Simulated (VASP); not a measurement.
A convergence study with VASP on BP (zinc blende): a few settings are varied, all else stays as given below, so the limit is that of these other settings. The cell's lengths are 1 % over those of the tabulated start and one atom is moved, so it is off equilibrium.

```xyz
2
Lattice="0.0000 2.2927 2.2927 2.2927 0.0000 2.2927 2.2927 2.2927 0.0000" Properties=species:S:1:pos:R:3 pbc="T T T"
B      0.0000     0.0000     0.0000
P      1.2070     1.1463     1.1463
```

Calculation: PBE GGA, VASP's PBE PAW potentials (set 64) (plane waves; VASP 6.6.1). The last row used: 900 eV cut-off, 8×8×8 Γ-centred mesh, Gaussian smearing of 0.050 eV, potentials B P_h.

Gaps are read on the run's mesh, which can miss a band edge. Energies of different potentials or hybrids have different zeros.

| setting | E (eV/atom) | pressure (GPa) | gap on the mesh (eV) | plane waves |
|---|---|---|---|---|
| ENCUT = 300, POTCAR B P | -6.4361 | -4.67 | 0.814 | 295 |
| ENCUT = 400, POTCAR B P | -6.4442 | -3.63 | 0.821 | 445 |
| ENCUT = 520, POTCAR B P | -6.4444 | -3.65 | 0.821 | 660 |
| ENCUT = 700, POTCAR B P | -6.4455 | -3.63 | 0.821 | 1036 |
| ENCUT = 900, POTCAR B P | -6.4456 | -3.63 | 0.821 | 1490 |
| ENCUT = 300, POTCAR B_s P | -6.4368 | -3.96 | 0.816 | 295 |
| ENCUT = 400, POTCAR B_s P | -6.4406 | -3.67 | 0.820 | 445 |
| ENCUT = 520, POTCAR B_s P | -6.4421 | -3.61 | 0.820 | 660 |
| ENCUT = 700, POTCAR B_s P | -6.4426 | -3.55 | 0.820 | 1036 |
| ENCUT = 900, POTCAR B_s P | -6.4427 | -3.55 | 0.820 | 1490 |
| ENCUT = 300, POTCAR B_h P | -6.3119 | -9.72 | 0.712 | 295 |
| ENCUT = 400, POTCAR B_h P | -6.3747 | -7.14 | 0.767 | 445 |
| ENCUT = 520, POTCAR B_h P | -6.4221 | -5.29 | 0.809 | 660 |
| ENCUT = 700, POTCAR B_h P | -6.4425 | -4.06 | 0.820 | 1036 |
| ENCUT = 900, POTCAR B_h P | -6.4455 | -3.70 | 0.823 | 1490 |
| ENCUT = 300, POTCAR B P_h | -6.4260 | -4.35 | 0.826 | 295 |
| ENCUT = 400, POTCAR B P_h | -6.4405 | -3.67 | 0.826 | 445 |
| ENCUT = 520, POTCAR B P_h | -6.4437 | -3.64 | 0.826 | 660 |
| ENCUT = 700, POTCAR B P_h | -6.4451 | -3.55 | 0.825 | 1036 |
| ENCUT = 900, POTCAR B P_h | -6.4451 | -3.55 | 0.825 | 1490 |

Left out are rungs that failed or repeat a setting and relaxations that didn't move; long series are thinned to 24 rows.

The compound is BP in the zinc blende structure. The cell was not relaxed at this level, it is distorted from the ideal structure.
